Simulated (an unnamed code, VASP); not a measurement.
# AlHNF (H-AlN-F chair monolayer): VASP beside the unnamed code

Aim: how closely do two programs agree when they are given the same cell, functional and k mesh? The structure shown is the end of the unnamed-code relaxation below.

Calculated with the unnamed code; plane waves, with VASP 6.6.1 beside it; single point at PBE with D3(BJ).

**1. Set-up**

The cell holds 4 atoms: 1 F, 1 N, 1 Al and 1 H. Cell: a = 3.179 Å, b = 3.179 Å, c = 30.680 Å, α = 90.0°, β = 90.0°, γ = 120.0°. Vacuum lies along c. The height across the vacuum is the one that the program set for its solve, not the one typed.

**2. The unnamed code: relaxation, PBE with D3(BJ)**

The unnamed code runs on its default PAW (the set named soft_2) files.

This run makes the geometry at which the two programs are then compared.

input.yaml reads:

```yaml
crystal:
  lattice:
    - [3.168, 0.0, 0.0]
    - [-1.584, 2.7435684792, 0.0]
    - [0.0, 0.0, 21.44]
  atoms:
    - { symbol: F, position: [0.6666666667, 0.3333333333, 0.4197761194] }
    - { symbol: "N", position: [0.6666666667, 0.3333333333, 0.4794776119] }
    - { symbol: Al, position: [0.3333333333, 0.6666666667, 0.5093283582] }
    - { symbol: H, position: [0.3333333333, 0.6666666667, 0.5802238806] }
  periodic: [true, true, false]
kpoints:
  mp_grid: { grid: [12, 12, 1] }
hamiltonian:
  xc: pbe
  dispersion: d3bj
scf:
  occupations: { method: fermi_dirac, width: 0.05 }
  convergence: { dr2_threshold: 1.0e-09 }
relax:
  f_tol: 0.004
  max_steps: 90
  cell: {}
output:
  write_potential: true
  write_density: true
  volumetric_format: npy
```

Run with:

```bash
> dft run input.yaml --threads 2 --pin off --max-ram 3072MiB --backend cpu --events-out ev --progress --plain --runs-dir out
```

Numbers of over 12 decimals in the logs are rounded to 6 here.

What it wrote:

```text
Warning: crystal.periodic: the lattice vector that does not repeat stood 0.000° off the slab's normal, 21.440 Å along it as the deck builds it. The run solves the slab on a vector along the normal, 30.680 Å long, with every atom where it was (on the deck's vector they left 18.00 Å outside them, and the widest stretch free of ions among them is 1.52 Å). A fractional position that the run reports is one of the run's ce [...]
Warning: relax.cell: scf.convergence.dr2_threshold = 1e-9 eV is looser than the 2.21442743761e-10 eV advised for a relaxation that steers and ends on the stress (1e-10 eV for each atom of the cell: 4, times the square of relax.cell.stress_2d_tol = 0.05 N/m over 13.4 Å (the atoms' height at the walk's start and 5 Å past either face), 3.720e-2 GPa, over a crystal's default 0.05). What an SCF threshold leaves in a stress goes as its square root, and in the free energy as the threshold itself, and one threshold admits the most on a small cell: [figures from the program's tests cut] Set scf.convergence.dr2_threshold to 2.21442743761e-10 eV or tighter. [rest of the remark cut]
crystal.periodic: the lattice vector that does not repeat stood 0.000° off the slab's normal, 21.440 Å along it as the deck builds it. The run solves the slab on a vector along the normal, 30.680 Å long, with every atom where it was (on the deck's vector they left 18.00 Å outside them, and the widest stretch free of ions among them is 1.52 Å). A fractional position that the run reports is one of the run's cell, which [...]
Engine: dft, aarch64-unknown-linux-gnu
Pseudopotentials: kind: paw
Pseudopotential: F, paw, valence charge 7, recommended cutoff 420 eV (normal), F.paw
Pseudopotential: N, paw, valence charge 5, recommended cutoff 420 eV (normal), N.paw
Pseudopotential: Al, paw, valence charge 3, recommended cutoff 420 eV (normal), Al.paw
Pseudopotential: H, paw, valence charge 1, recommended cutoff 420 eV (normal), H.paw
Functional definition: PBE
  parameter kappa = 0.804
  parameter beta = 0.066725
  exchange = pbe_x(kappa = kappa, mu = beta*pi^2/3)
  correlation = pbe_c(beta = beta)
Crystal: 4 atoms, lattice volume = 266.659 Å³
[...]
SCF iter   7: F=—  HF=-1744.916704 eV  |F-HF|=—  |Δ(HF+E_count)|=   1.34e-8  Δρ=1.27e-6  dr2=1.47e-9  ethr=1.28e-10  ⟨swp⟩=2.3  Hψ=318  notcnv=0
SCF iter   8: F=-1744.916704 eV  HF=-1744.916704 eV  |F-HF|=8.39e-11  |Δ(HF+E_count)|=   2.94e-9  Δρ=2.36e-7  dr2=3.95e-11  ethr=6.25e-12  ⟨swp⟩=9.9  Hψ=1473  notcnv=0
SCF 6 converged in 8 iterations: F = -1744.916704 eV  dr2 = 3.95e-11
relax step   6: F+E_penalty+E_count = -1744.91670411 eV  Δ(F+E_penalty+E_count) = -3.790e-4 eV  max|allowed force component| = 9.572e-3 eV/Å  Δτ_max = 0.0025 Å  P = +0.011 N/m  Ω = 268.508 Å³  energy of the carried Pulay correction = -1.288e-3 eV  fix = [c, alpha, beta]  reactions: c +0.000 N/m  (8 SCF iters, accepted)
[...]
relax step   7: F+E_penalty+E_count = -1744.91667865 eV  Δ(F+E_penalty+E_count) = +2.547e-5 eV  max|allowed force component| = 1.407e-3 eV/Å  Δτ_max = 0.0003 Å  P = +0.000 N/m  Ω = 268.548 Å³  energy of the carried Pulay correction = -1.316e-3 eV  fix = [c, alpha, beta]  reactions: c +0.000 N/m  (6 SCF iters, accepted)
[...]
relax step   8: F+E_penalty+E_count = -1744.91807491 eV  Δ(F+E_penalty+E_count) = -1.396e-3 eV  max|allowed force component| = 1.600e-3 eV/Å  Δτ_max = 0.0000 Å  P = +0.035 N/m  Ω = 268.548 Å³  fix = [c, alpha, beta]  reactions: c +0.000 N/m  stress off target by 3.55e-2 N/m on what of the cell is left free  SCF on the basis re-selected at this cell (its energy is not comparable with the rows above)  (5 SCF iters)
basis re-selected at this cell: Δ(F+E_penalty+E_count) = -1.396e-3 eV, ΔP = +0.035 N/m vs the last step (what re-selecting the basis moved, of the pressure what is left beyond the Pulay correction that the steps carried, after the strain that the cell walked since its last selection, with what the two solves' SCF thresholds leave and, on support functions, any second-order correction that the steps lacked; it is no m [...]
WARN: The output density's exchange-correlation potential varies sharply where the density is thin. Do not read a vacuum level from v_tot or v_xc, or from such a field of the output density. On a cell that repeats whose density bears no net charge and no dipole along the vacuum's axis use v_es (v_loc + v_h of the components); under efield.dipole_correction with no amplitude use v_es + v_field, which holds any externa [...]
SCF converged after 5 iterations
Free energy (F): -1744.918075 eV
Harris-Foulkes:  -1744.918073 eV  (|F-HF|=1.50e-6)
Internal energy: -1744.918075 eV  (E = F + TS)
E sigma→0 (E₀):  -1744.918075 eV
Fermi energy:    -6.080617 eV
--- Per-component energies (eV) ---
  E_band       = -239.284869
  E_kinetic    = 371.481791
  E_local      = -17767.391731  (includes V_loc(G=0)·N_el)
  E_nonlocal   = 131.028780
  E_hartree    = 8665.626837
  E_xc         = -187.215570
  E_vxc        = -217.229795  (∫ρ·V_xc dr)
  E_paw        = -794.911472  (= ΣΔE_a)
  E_vpaw       = -88.428912  (= ΣTr[D̂ρ^β])
  E_aug_tail   = 0.000923  (compensation charges beyond the density's cutoff)
  E_ewald      = 7836.768977
  E_disp       = -0.306609  (pairwise vdW)
  E_smearing   = -0.000000  (= −TS)
  E_closure    = 0.000000  (closes the sum)
  Σ components = -1744.918075   (vs F -1744.918075, Δ=0.00e0)
--- Forces (eV/Å), atoms counted from 1 ---
  atom   1  F     -0.00000000    -0.00000000    -0.00136460
  atom   2  N     -0.00000000    -0.00000000     0.00002952
  atom   3  Al    -0.00000000    -0.00000000     0.00160191
  atom   4  H     -0.00000000    -0.00000000    -0.00025835
  max |Σ_I F_I| component: 8.48e-6 eV/Å
--- 2D stress c σ (N/m, compression-positive) ---
        0.035479       0.000000      -0.000000
        0.000000       0.035479       0.000000
       -0.000000       0.000000       0.000000
  P = ½ c Tr σ = 0.0355 N/m
--- Band table (eV; the first three rows and the last of 19) ---
  k-point 0: bands = ["-31.4469", "-21.9771", "-14.4769", "-11.6795", "-11.6795", "-10.0714", "-8.2219", "-8.2219", "-4.4243", "-2.5402", "-0.2796", "-0.1478"]
  k-point 1: bands = ["-31.4361", "-21.9247", "-14.4488", "-11.8328", "-11.7073", "-10.0355", "-8.3918", "-8.2603", "-4.2899", "-2.3175", "-0.1617", "-0.0230"]
  k-point 2: bands = ["-31.4064", "-21.7761", "-14.3717", "-12.2459", "-11.7837", "-9.9774", "-8.7098", "-8.3597", "-4.0285", "-1.7576", "0.1145", "0.3683"]
  k-point 18: bands = ["-31.2622", "-20.9304", "-13.6601", "-13.5492", "-13.2311", "-10.1945", "-9.8420", "-7.7956", "-3.7391", "-1.7329", "1.5095", "1.8778"]
--- Relaxed structure (7 steps of the walk, 7 accepted, 1 SCFs on fresh bases) ---
  F+E_penalty+E_count = -1744.91807491 eV   max|allowed force component| = 1.600e-3 eV/Å   (the final SCF, on the basis selected at the relaxed cell)
  cell:  # Å, volume = 268.5482 Å³
    - [3.179202, 0.0, 0]
    - [-1.589601, 2.753270, 0]
    - [0, 0, 30.680000000256]
  atoms:
    - { symbol: F, position: [0.666667, 0.333333, 0.288663] }
    - { symbol: N, position: [0.666667, 0.333333, 0.336924] }
    - { symbol: Al, position: [0.333333, 0.666667, 0.356323] }
    - { symbol: H, position: [0.333333, 0.666667, 0.407921] }
```

It took 1.9 min on 2 threads of Arm Neoverse N1, overloaded host.

The column dr2 measures how far the density is from self-consistency, as an energy; F and HF (Harris–Foulkes) agree once it is small.

**3. VASP: single point, PBE with D3(BJ)**

The same cell, functional, mesh and smearing now go to VASP, with its own data sets and cutoff.

Lines of VASP's logs that name or quote its potential files are left out.

INCAR reads:

```
SYSTEM = AlHNF
PREC = Accurate
ENCUT = 520
EDIFF = 1E-06
NELM = 120
ISMEAR = -1
SIGMA = 0.05
LREAL = .FALSE.
ALGO = Normal
GGA = PE
IVDW = 12
NBANDS = 14
LORBIT = 11
LWAVE = .FALSE.
LCHARG = .FALSE.
ISIF = 2
LDIPOL = .TRUE.
IDIPOL = 3
DIPOL = 0.5 0.5 0.347
LVHAR = .TRUE.
LASPH = .TRUE.
GGA_COMPAT = .FALSE.
EFERMI = MIDGAP
NELMDL = -8
```

POSCAR reads:

```
AlHNF
1.0
    3.1792020766      0.0000000000      0.0000000000
   -1.5896010383      2.7532697621      0.0000000000
    0.0000000000      0.0000000000     30.6800000003
F N Al H
1 1 1 1
Direct
    0.6666666667      0.3333333333      0.2886627576
    0.6666666667      0.3333333333      0.3369241592
    0.3333333333      0.6666666667      0.3563230481
    0.3333333333      0.6666666667      0.4079205435
```

KPOINTS reads:

```
Automatic mesh
0
Gamma
12 12 1
0 0 0
```

PAW data sets: F, N, Al and H (PBE family, release 64).

Run with:

```bash
> mpirun -np 1 vasp_std
```

What it wrote:

```text
[banner, memory and clock lines left out]
running    1 mpi-ranks, on    1 nodes
 distrk:  each k-point on    1 cores,    1 groups
 distr:  one band on    1 cores,    1 groups

 POSCAR found type information on POSCAR F N AlH
 POSCAR found :  4 types and       4 ions
 LDA part: xc-table for (Slater+PW92), standard interpolation
 POSCAR, INCAR and KPOINTS ok, starting setup
 FFT: planning ... GRIDC
 FFT: planning ... GRID_SOFT
 FFT: planning ... GRID
 WAVECAR not read
 entering main loop
       N       E                     dE             d eps       ncg     rms          rms(c)
DAV:   1     0.146894774545E+03    0.14689E+03   -0.52946E+03   564   0.789E+02
DAV:   2     0.692540127505E-01   -0.14683E+03   -0.13360E+03   978   0.172E+02
DAV:   3    -0.201365396716E+02   -0.20206E+02   -0.19847E+02   756   0.899E+01
DAV:   4    -0.205738058424E+02   -0.43727E+00   -0.43682E+00   610   0.161E+01
DAV:   5    -0.205814386843E+02   -0.76328E-02   -0.76317E-02   724   0.190E+00
DAV:   6    -0.205817028420E+02   -0.26416E-03   -0.26416E-03   712   0.365E-01
DAV:   7    -0.205817150800E+02   -0.12238E-04   -0.12238E-04   764   0.709E-02
DAV:   8    -0.205817155897E+02   -0.50970E-06   -0.50962E-06   668   0.136E-02    0.896E+00
DAV:   9    -0.191465525206E+02    0.14352E+01   -0.21219E+00   724   0.135E+01    0.422E+00
DAV:  10    -0.189769152300E+02    0.16964E+00   -0.63088E-01   670   0.753E+00    0.193E+00
DAV:  11    -0.189678135209E+02    0.91017E-02   -0.63798E-02   724   0.298E+00    0.655E-01
DAV:  12    -0.189701777051E+02   -0.23642E-02   -0.11393E-02   676   0.969E-01    0.205E-01
DAV:  13    -0.189704861922E+02   -0.30849E-03   -0.12040E-03   726   0.470E-01    0.706E-02
DAV:  14    -0.189705145623E+02   -0.28370E-04   -0.27746E-04   724   0.207E-01    0.373E-02
DAV:  15    -0.189705609348E+02   -0.46373E-04   -0.13176E-04   700   0.934E-02    0.156E-02
DAV:  16    -0.189706390125E+02   -0.78078E-04   -0.15485E-05   720   0.340E-02    0.833E-03
DAV:  17    -0.189708460426E+02   -0.20703E-03   -0.28239E-05   646   0.273E-02    0.545E-03
DAV:  18    -0.189709290063E+02   -0.82964E-04   -0.10778E-05   688   0.138E-02    0.426E-03
DAV:  19    -0.189709796665E+02   -0.50660E-04   -0.51820E-06   634   0.145E-02    0.141E-03
DAV:  20    -0.189710164684E+02   -0.36802E-04   -0.12205E-06   662   0.569E-03    0.137E-03
DAV:  21    -0.189710368042E+02   -0.20336E-04   -0.65288E-07   542   0.427E-03    0.540E-04
DAV:  22    -0.189710424113E+02   -0.56071E-05   -0.17548E-07   548   0.195E-03    0.476E-04
DAV:  23    -0.189710471930E+02   -0.47817E-05   -0.17929E-07   482   0.218E-03    0.228E-04
DAV:  24    -0.189710480129E+02   -0.81996E-06   -0.22477E-08   542   0.865E-04
   1 F= -.19277701E+02 E0= -.19277701E+02  d E =-.357304E-15
```

Parts of OUTCAR (step 3):

```text
ion  position               nearest neighbor table
   1  0.667  0.333  0.289-   2 1.48
   2  0.667  0.333  0.337-   1 1.48   3 1.93   3 1.93   3 1.93
   3  0.333  0.667  0.356-   4 1.58   2 1.93   2 1.93   2 1.93
   4  0.333  0.667  0.408-   3 1.58

  LATTYP: Found a hexagonal cell.
 ALAT       =     3.1792020766
 C/A-ratio  =     9.6502201688

 Subroutine GETGRP returns: Found  6 space group operations
 (whereof  6 operations were pure point group operations)

The static configuration has the point symmetry C_3v.

 Found     19 irreducible k-points:

   k-points           NKPTS =     19   k-points in BZ     NKDIM =     19   number of bands    NBANDS=     14

   dimension x,y,z NGX =    24 NGY =   24 NGZ =  240
   dimension x,y,z NGXF=    48 NGYF=   48 NGZF=  480

   ENCUT  =  520.0 eV  38.22 Ry    6.18 a.u.   5.91  5.91 57.04*2*pi/ulx,y,z

   NELECT =      16.0000    total number of electrons

 k-points in reciprocal lattice and weights: Automatic mesh
   0.00000000  0.00000000  0.00000000       0.007
   0.08333333  0.00000000  0.00000000       0.042
   0.16666667  0.00000000  0.00000000       0.042
   0.25000000  0.00000000  0.00000000       0.042
   0.33333333  0.00000000  0.00000000       0.042
   0.41666667  0.00000000  0.00000000       0.042
   0.50000000  0.00000000  0.00000000       0.021
   0.08333333  0.08333333  0.00000000       0.042
   0.16666667  0.08333333  0.00000000       0.083
[...]
0.33333333  0.25000000  0.00000000       0.083
   0.33333333  0.33333333  0.00000000       0.014

 dipolmoment           0.000000      0.000000     -0.005933 electrons x Angstroem

 average (electrostatic) potential at core
       1 -85.5834       2 -74.7688       3 -84.5403       4 -39.5962

 E-fermi :  -4.6433

 k-point     1 :       0.0000    0.0000    0.0000
  band No.  band energies     occupation
    ...
      4     -10.1841      2.00000
      5     -10.1841      2.00000
      6      -8.5970      2.00000
      7      -6.7402      2.00000
      8      -6.7402      2.00000
      9      -2.9661      0.00000
     10      -1.0608      0.00000
     11       1.2019      0.00000
     12       1.3645      0.00000
     13       1.5597      0.00000
    ...

 k-point     2 :       0.0833    0.0000    0.0000
  band No.  band energies     occupation
    ...
      4     -10.3387      2.00000
      5     -10.2124      2.00000
      6      -8.5609      2.00000
      7      -6.9091      2.00000
      8      -6.7782      2.00000
      9      -2.8322      0.00000
     10      -0.8379      0.00000
     11       1.3177      0.00000
     12       1.4975      0.00000
     13       1.6842      0.00000
    ...

 k-point     3 :       0.1667    0.0000    0.0000
  band No.  band energies     occupation
    ...
      4     -10.7545      2.00000
      5     -10.2894      2.00000
      6      -8.5008      2.00000
      7      -7.2267      2.00000
      8      -6.8775      2.00000
      9      -2.5717      0.00000
     10      -0.2782      0.00000
     11       1.5956      0.00000
     12       1.8980      0.00000
     13       2.0620      0.00000
    ...

 Edisp (eV)   -0.30665

  Total      -0.09619    -0.09619     0.23968    -0.00000     0.00000     0.00000
  in kB      -0.57387    -0.57387     1.42992    -0.00000     0.00000     0.00000
  external pressure =        0.09 kB  Pullay stress =        0.00 kB

  energy-cutoff  :      520.00
  volume of cell :      268.55
      direct lattice vectors                 reciprocal lattice vectors
     3.179202077  0.000000000  0.000000000     0.314544334  0.181602256  0.000000000
    -1.589601038  2.753269762  0.000000000     0.000000000  0.363204512  0.000000000
     0.000000000  0.000000000 30.680000000     0.000000000  0.000000000  0.032594524

 POSITION                                       TOTAL-FORCE (eV/Angst)
 -----------------------------------------------------------------------------------
      1.58960      0.91776      8.85617         0.000000      0.000000     -0.216581
      1.58960      0.91776     10.33683         0.000000      0.000000      0.219946
     -0.00000      1.83551     10.93199        -0.000000     -0.000000     -0.003276
     -0.00000      1.83551     12.51500        -0.000000      0.000000     -0.000089
 -----------------------------------------------------------------------------------
    total drift:                               -0.000000      0.000001      0.000115

  FREE ENERGIE OF THE ION-ELECTRON SYSTEM (eV)
  ---------------------------------------------------
  free  energy   TOTEN  =       -19.2777006900 eV

  energy  without entropy=      -19.2777006900  energy(sigma->0) =      -19.27770069

 vacuum level on the upper side and lower side of the slab         1.437         1.559

 total charge
# of ion       s       p       d       tot
------------------------------------------
    1        1.755   4.242   0.000   5.997
    2        1.244   2.468   0.000   3.712
    3        0.388   0.434   0.000   0.821
    4        0.547   0.007   0.000   0.555
--------------------------------------------------
tot          3.934   7.151   0.000  11.085

[... 3 further parts left out ...]
```

The gap is read on the k-mesh alone, so it is an upper bound where the band edges lie off the mesh.

**4. Comparison**

Known differences besides the PAW data sets themselves: the unnamed code cuts the interaction across the vacuum, VASP repeats the sheet with a dipole correction; the cutoff is 420 eV in the unnamed code and 520 eV in VASP. Total energies have different zeros and are not compared.

Compared:

| quantity | unnamed code | VASP | difference |
| --- | --- | --- | --- |
| gap on the k mesh (eV) | 3.371 | 3.354 | +0.017 |

Forces (eV/Å; atoms numbered as in POSCAR):

| atom | unnamed code x, y, z | VASP x, y, z |
| --- | --- | --- |
| F1 | 0.000, 0.000, -0.001 | 0.000, 0.000, -0.217 |
| N2 | 0.000, 0.000, 0.000 | 0.000, 0.000, 0.220 |
| Al3 | 0.000, 0.000, 0.002 | 0.000, 0.000, -0.003 |
| H4 | 0.000, 0.000, 0.000 | 0.000, 0.000, 0.000 |

The forces differ by 89 meV/Å r.m.s., which is 99.7 % of the r.m.s. force of 0.09 eV/Å (both taken over all components).

**5. Outcome**

```json
{
 "r.m.s. force difference (single point, PBE with D3(BJ))": "89 meV/Å"
}
```

The r.m.s. force difference is 89 meV/Å (single point, PBE with D3(BJ)), beyond the 12 meV/Å picked in this series as the mark of a large difference. No further run was made for the single point, PBE with D3(BJ) pair, so its cause stays open. How closely two codes agree says nothing of how well the functional describes the real material.

[Lines on the potential files, build, host, timing and source positions are cut from VASP's logs without a mark.]

[Logs are printed without paths, hosts, clocks, repeated set-up lines and the standing remarks that a program may print on its own settings, such as how far it seeks lower states.]

[Hosts, paths, dates, database ids (printed as entryN), source tags and the programs' standing remarks are cut or masked in the printed files.]
